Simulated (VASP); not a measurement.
PrC: single point with PBEsol

Crystal: PrC.

```
Pr C
1.0
     2.91672    0.00000    0.00000
     0.00000    2.91672    0.00000
     0.00000    0.00000    2.91672
Pr C
1 1
Direct
  0.00000 0.00000 0.00000
  0.50000 0.50000 0.50000
```

The cell comes from a database or a generator and needn't be the stable form of this composition.

```
Program                : VASP 6.6.1
Task                   : single point
Functional             : PBEsol
Potentials or basis    : VASP PAW PBE potentials, release 64 (Pr, C)
Cutoff                 : 520 eV
k mesh                 : 10 × 10 × 10
Occupations            : gaussian, width 0.05 eV
Spin                   : collinear spin, typed start
Starting moments       : [1.0, 0.0] μB
Dipole correction      : no
Further INCAR settings : ALGO = Normal; EDIFF = 1e-06; NBANDS = 20
```

```
Pressure                                              : 11.6 GPa
Band gap on the k mesh                                : none (metal or under the smearing width)
Net moment                                            : 0.00 μB per cell
Valence electrons inside the program's atomic spheres : Pr 10.21; C 2.31
```

Levels at points of the mesh, in eV from the Fermi level:
Spin up:
| k point | band 4 | band 5 | band 6 | band 7 | band 8 | band 9 | band 10 | band 11 | band 12 | band 13 |
| --- | --- | --- | --- | --- | --- | --- | --- | --- | --- | --- |
| (0.00, 0.00, 0.00) | -16.14 | -10.59 | -1.62 | -1.62 | -0.28 | -0.28 | -0.28 | 0.19 | 0.19 | 0.19 |
| (0.50, 0.00, 0.00) | -15.55 | -7.13 | -4.24 | -1.12 | -1.12 | -0.45 | -0.08 | 0.20 | 0.34 | 0.34 |
| (0.50, 0.50, 0.00) | -15.11 | -10.54 | -1.58 | -1.58 | -0.99 | 0.46 | 0.46 | 0.85 | 0.93 | 1.32 |
| (0.50, 0.50, 0.50) | -18.52 | -8.15 | -5.86 | -5.86 | -5.86 | 0.33 | 0.33 | 0.33 | 0.75 | 0.75 |
Spin down:
```tsv
k point	band 6	band 7	band 8	band 9	band 10	band 11
(0.00, 0.00, 0.00)	-1.62	-1.62	-0.28	-0.28	-0.28	0.19
(0.50, 0.00, 0.00)	-4.24	-1.12	-1.12	-0.45	-0.07	0.20
(0.50, 0.50, 0.00)	-1.58	-1.58	-0.99	0.46	0.46	0.85
(0.50, 0.50, 0.50)	-5.86	-5.86	-5.86	0.34	0.34	0.34
```

Run time: 96 s on 1 thread of Intel(R) Xeon(R) Platinum 8259CL CPU @ 2.50GHz (Skylake/Cascade Lake), with other jobs on the host, peak memory 0.19 GiB.

Caveat: the magnetic or orbital state may not be the lowest; the PAW data sets were made with another functional, which shifts forces and pressure a little; spin-orbit coupling is left out, which moves the levels of the heavy elements; without U or exact exchange the f levels are misplaced, which can close gaps and shift moments and volumes. The state reached can hang on the start; a lower one may exist.
